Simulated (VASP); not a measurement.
A run of VASP 6.6.1 is set up as follows.

Contents of INCAR:

```
  ALGO = Normal
  EDIFF = 1E-7
  EDIFFG = -0.01
  ENCUT = 600
  IBRION = 2
  ISIF = 3
  ISMEAR = 1
  LASPH = True
  LCHARG = False
  LMIXTAU = True
  LREAL = False
  LWAVE = False
  METAGGA = R2SCAN
  NELM = 100
  NSW = 60
  PREC = Accurate
  SIGMA = 0.1
```

The input KPOINTS:

```
k-points
0
Gamma
  7 7 6
```

POSCAR

```
NaInTe
1.0
    4.7534750500      0.0000000000      0.0000000000
   -2.3767375200      4.1166301500      0.0000000000
    0.0000000000      0.0000000000      4.9623166800
Na In Te
1 1 1
Direct
    0.0000000000      0.0000000000      0.5000000000
    0.6666666700      0.3333333300      0.5000000000
    0.3333333300      0.6666666700      0.0000000000
```

Potentials or basis: VASP PAW PBE potentials, release 64 (Na_pv, In_d, Te).

The run is started by

```bash
$ cat potpaw_PBE.64/Na_pv/POTCAR potpaw_PBE.64/In_d/POTCAR potpaw_PBE.64/Te/POTCAR > POTCAR
$ mpirun -np 1 vasp_std > vasp.out
```

Question: Estimate the relaxed volume.

Answer: 30.32 Å³/atom.

Question: Estimate the band gap on the k mesh.

Answer: 0.06 eV, indirect (least direct gap 0.80 eV).

Step by step:
| step | energy change (eV) | largest force (eV/Å) | pressure (GPa) | volume (Å³) |
| --- | --- | --- | --- | --- |
| 1 | 0.0000 | 0.0000 | -0.59 | 97.10 |
| 2 | -0.5128 | 0.0000 | -0.69 | 94.90 |
| 3 | -0.6792 | 0.0000 | -0.46 | 92.75 |
| 4 | -0.6976 | 0.0000 | -0.14 | 91.58 |
| 5 | -0.6977 | 0.0000 | -0.19 | 91.74 |
| 6 | -0.6982 | 0.0000 | -0.05 | 91.19 |
| 7 | -0.6982 | 0.0000 | -0.03 | 91.11 |
| 8 | -0.6982 | 0.0000 | 0.01 | 90.96 |

Caveat: the PAW data sets were made with another functional, which shifts forces and pressure a little; spin-orbit coupling is left out, which moves the levels of the heavy elements; an odd mesh through Γ misses points on the zone boundary, where band edges often lie.

The r2SCAN cell relaxation behind this (3 atoms in its input) needed 16 min on one MPI rank of Intel Xeon Platinum 8559C (Emerald Rapids). The host was shared with other jobs, which can slow a run.
